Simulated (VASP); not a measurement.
# YSe (Pmm2) in VASP: single point with PBEsol

Aim: the single point of YSe with PBEsol.

Everything below comes from runs of VASP 6.6.1. Logs are shortened: lines on timing, memory, paths and dates and some standing lists are left out, and cuts for length are marked.

### Step 1. The cell of the first run

It takes space group Pmm2 (No. 25, orthorhombic). Conventional cell: a = 3.502 Å, b = 4.943 Å, c = 4.943 Å, α = 90.00°, β = 90.00°, γ = 90.00°. Within 4.0 Å of Y (site symmetry mm2) lie 8 Se at 3.03 Å and 6 Y at 3.36 to 3.64 Å. Within 3.8 Å of Y (site symmetry mm2) lie 8 Se at 2.87 to 3.19 Å and 6 Y at 3.36 to 3.64 Å. Within 4.0 Å of Se (site symmetry mm2) lie 8 Y at 3.03 to 3.04 Å and 6 Se at 3.50 Å. Within 3.8 Å of Se (site symmetry mm2) lie 8 Y at 2.87 to 3.19 Å and 6 Se at 3.50 Å.

### Step 2. Single point, PBEsol (atom 2 (Y) moved 0.2 Å along x)

INCAR reads:

```
  ALGO = Normal
  EDIFF = 1E-6
  ENCUT = 520
  GGA = PS
  ISIF = 2
  ISMEAR = 0
  LASPH = T
  LCHARG = F
  LREAL = F
  LWAVE = F
  NBANDS = 25
  NELM = 80
  PREC = Accurate
  SIGMA = 0.05
```

KPOINTS reads:

```
k-points
0
Gamma
  6 6 10
```

POSCAR reads:

```
YSe
1.0
    4.9431734755      0.0000000000      0.0000000000
    0.0000000000      4.9431734755      0.0000000000
    0.0000000000      0.0000000000      3.5023442707
Y Se
2 2
Direct
    0.5000000000      0.0000000000      0.5000000000
    0.0404598384      0.5000000000      0.5000000000
    0.0000000000      0.0000000000      0.0000000000
    0.5000000000      0.5000000000      0.0000000000
```

Potentials or basis: VASP PAW PBE potentials, release 64 (Y_sv, Se).

The run is started by

```sh
$ cat potpaw_PBE.64/Y_sv/POTCAR potpaw_PBE.64/Se/POTCAR > POTCAR
$ mpirun -np 1 vasp_std > vasp.out
```

OUTCAR:

```text
EDIFF = 1E-6
   ENCUT = 520
   GGA = PS
   ISIF = 2
   ISMEAR = 0
   LASPH = T
   LREAL = F
   NELM = 80
   PREC = Accurate

 ion  position               nearest neighbor table
   1  0.500  0.000  0.500-   3 3.03   4 3.03   3 3.03   4 3.03   4 3.03   4 3.03   3 3.03   3 3.03
                             2 3.36   2 3.36   2 3.64   2 3.64
   2  0.040  0.500  0.500-   4 2.87   4 2.87   3 3.04   3 3.04   3 3.04   3 3.04   4 3.19   4 3.19
                             1 3.36   1 3.36   1 3.64   1 3.64
   3  0.000  0.000  0.000-   1 3.03   1 3.03   1 3.03   1 3.03   2 3.04   2 3.04   2 3.04   2 3.04

   4  0.500  0.500  0.000-   2 2.87   2 2.87   1 3.03   1 3.03   1 3.03   1 3.03   2 3.19   2 3.19

  LATTYP: Found a simple tetragonal cell.
 ALAT       =     4.9431734755
 C/A-ratio  =     0.7085214161

  Lattice vectors:

 A1 = (   4.9431734755,   0.0000000000,   0.0000000000)
 A2 = (   0.0000000000,   4.9431734755,   0.0000000000)
 A3 = (   0.0000000000,   0.0000000000,   3.5023442707)

Analysis of symmetry for initial positions (statically):
=====================================================================
 Subroutine PRICEL returns:
 Original cell was already a primitive cell.

 Routine SETGRP: Setting up the symmetry group for a
 simple tetragonal supercell.

 Subroutine GETGRP returns: Found  4 space group operations
 (whereof  4 operations were pure point group operations)
 out of a pool of 16 trial point group operations.

The static configuration has the point symmetry C_2v.

Analysis of symmetry for dynamics (positions and initial velocities):
=====================================================================
 Subroutine PRICEL returns:
 Original cell was already a primitive cell.

 Routine SETGRP: Setting up the symmetry group for a
 simple tetragonal supercell.

 Subroutine GETGRP returns: Found  4 space group operations
 (whereof  4 operations were pure point group operations)
 out of a pool of 16 trial point group operations.

The dynamic configuration has the point symmetry C_2v.

 Subroutine INISYM returns: Found  4 space group operations
 (whereof  4 operations are pure point group operations),
 and found     1 'primitive' translations

----------------------------------------------------------------------------------------

[... 94 lines left out ...]
   ENCUT  =  520.0 eV  38.22 Ry    6.18 a.u.   9.19  9.19  6.51*2*pi/ulx,y,z
   NELM   =     80;   NELMIN=  2; NELMDL= -5     # of ELM steps
   EDIFF  = 0.1E-05   stopping-criterion for ELM
   LREAL  =      F    real-space projection
   EDIFFG = 0.1E-04   stopping-criterion for IOM
   NSW    =      0    number of steps for IOM
   IBRION =     -1    ionic relax: 0-MD 1-quasi-New 2-CG
   NFREE  =      0    steps in history (QN), initial steepest desc. (CG)
   ISIF   =      2    stress and relaxation
   ISYM   =      2    0-nonsym 1-usesym 2-fastsym
   POTIM  = 0.5000    time-step for ionic-motion
   TEBEG  =    0.0;   TEEND  =   0.0 temperature during run
   PSTRESS=    0.0 pullay stress
   NELECT =      34.0000    total number of electrons
   NUPDOWN=      -1.0000    fix difference up-down
   EMIN   =  10.00;   EMAX   =-10.00  energy-range for DOS
   EFERMI =   0.00;   METHOD = LEGACY
   ISMEAR =     0;   SIGMA  =   0.05  broadening in eV -4-tet -1-fermi 0-gaus
   EFERMI_NEDOS =   21; number of points for ismear=-14 and -15
   IALGO  =     38    algorithm
   IMIX   =      4    mixing-type and parameters
     AMIX     =   0.40;   BMIX     =  1.00
     AMIX_MAG =   1.60;   BMIX_MAG =  1.00
  volume/ion in A,a.u.               =      21.39       144.38
  Fermi-wavevector in a.u.,A,eV,Ry     =   1.203495  2.274276 19.706681  1.448400
  Thomas-Fermi vector in A             =   2.339247
   LORBIT       =      0    0 simple, 1 ext, 2 COOP (PROOUT), +10 PAW based schemes
   GGA     = PS    functional components
   LHFCALC =     F    Hartree Fock is set to
   AEXX    =    0.0000 exact exchange contribution
   IVDW    =     0    specifies the selected vdW correction
   LEPSILON=     F    determine dielectric tensor
   LRPA    =     F    only Hartree local field effects (RPA)
 non-spin polarized calculation
 Gauss-broadening in eV      SIGMA  =   0.05
  energy-cutoff  :      520.00
  volume of cell :       85.58
 maximum number of plane-waves:      2330
 NGX is ok and might be reduce to    40
   NGX = 19   NGY = 19   NGZ = 13

 number of electron      33.9999999 magnetization

 Free energy of the ion-electron system (eV)
  ---------------------------------------------------
  ext. energy  EPLUGINS =         0.00000000
  ---------------------------------------------------
  free energy    TOTEN  =       -27.68047208 eV

  energy without entropy =      -27.67502747  energy(sigma->0) =      -27.67774978

 E-fermi :   6.1420     XC(G=0): -10.8713

 val. band max:        6.1372929725   @ k =  -0.1667   0.5000   0.1000
 cond. band min:       6.1479595888   @ k =   0.5000   0.0000   0.0000
 fundamental gap:      0.0106666163
 Fermi energy:         6.1420382230

 k-point     1 :       0.0000    0.0000    0.0000
  band No.  band energies     occupation
      1     -36.7623      2.00000
      2     -36.6826      2.00000
      3     -17.0424      2.00000
      4     -17.0328      2.00000
      5     -16.6597      2.00000
      6     -16.6496      2.00000
[... 661 lines left out ...]
     24       9.5998      0.00000
     25      10.4362      0.00000

 [... further k-points ...]

------------------------ aborting loop because EDIFF is reached ----------------------------------------

  FORCE on cell =-STRESS in cart. coord.  units (eV):
  Direction    XX          YY          ZZ          XY          YZ          ZX
  --------------------------------------------------------------------------------------
  -------------------------------------------------------------------------------------
  Total        0.8436151      0.2790116      0.3142812      0.0000000      0.0000000      0.0000000
  in kB       15.7937192      5.2235086      5.8838066      0.0000000      0.0000000      0.0000000
  external PRESSURE =       8.9670115 kB  Pullay stress =       0.0000000 kB

 VOLUME and BASIS-vectors are now :
 -----------------------------------------------------------------------------
  energy-cutoff  :      520.00
  volume of cell :       85.58
      direct lattice vectors                 reciprocal lattice vectors
     4.943173476  0.000000000  0.000000000     0.202299192  0.000000000  0.000000000
     0.000000000  4.943173476  0.000000000     0.000000000  0.202299192  0.000000000
     0.000000000  0.000000000  3.502344271     0.000000000  0.000000000  0.285523045

 POSITION                                       TOTAL-FORCE (eV/Angst)
 -----------------------------------------------------------------------------------
      2.47159      0.00000      1.75117         0.574267      0.000000      0.000000
      0.20000      2.47159      1.75117        -1.280929      0.000000      0.000000
      0.00000      0.00000      0.00000         0.172209      0.000000      0.000000
      2.47159      2.47159      0.00000         0.534453      0.000000      0.000000
 -----------------------------------------------------------------------------------
    total drift:                                0.000088      0.000000      0.000000

  FREE ENERGIE OF THE ION-ELECTRON SYSTEM (eV)
  ---------------------------------------------------
  free  energy   TOTEN  =       -27.6804720811 eV

  energy  without entropy=      -27.6750274719  energy(sigma->0) =      -27.67774978
```

Run time: 3.8 min. Hardware: 1 thread of Oxide Virtual Turin-like, shared host; peak memory 0.32 GiB.

Results:

```yaml
Free_energy: -27.6805 eV
Pressure: 0.9 GPa
Largest_force: 1.281 eV/Å
Band_gap_on_the_k_mesh: zero (band 17 reaches 7.07 eV, above the bottom of band 18 at 4.93 eV)
```

Forces in eV/Å, atoms in the order of the input:
```
Y    0.574  0.000  0.000
Y   -1.281  0.000  0.000
Se   0.172  0.000  0.000
Se   0.534  0.000  0.000
```

Levels at points of the mesh, in eV from the Fermi level:
```
           k point  band 13  band 14  band 15  band 16  band 17  band 18  band 19  band 20  band 21  band 22
(0.00, 0.00, 0.00)    -2.20    -2.12    -2.08    -1.35    -1.33    -1.20    -1.17     1.50     1.51     1.58
(0.50, 0.00, 0.00)    -4.19    -4.10    -2.37    -2.25    -0.04     0.01     1.76     2.07     2.14     2.24
(0.00, 0.50, 0.00)    -4.14    -4.10    -2.37    -2.25    -0.04    -0.03     1.92     2.12     2.20     2.37
(0.50, 0.50, 0.00)    -2.83    -2.75    -2.74    -2.68    -0.30    -0.28     3.80     4.04     4.06     4.10
(0.00, 0.00, 0.50)    -5.87    -5.86    -2.75    -2.71    -0.28     3.26     3.35     3.49     4.22     4.24
(0.50, 0.00, 0.50)    -4.84    -4.51    -3.40    -3.38     0.63     0.81     1.05     1.40     1.65     2.11
(0.00, 0.50, 0.50)    -4.70    -4.69    -3.42    -3.35     0.57     0.73     1.21     1.40     1.86     1.92
(0.50, 0.50, 0.50)    -4.90    -4.89    -1.35    -1.23    -1.22    -1.21     1.50     1.53     1.54     1.60
```

Caveat: the cell differs from its parent crystal (atom 2 (Y) moved 0.2 Å along x); the PAW data sets were made with another functional, which shifts forces and pressure a little.
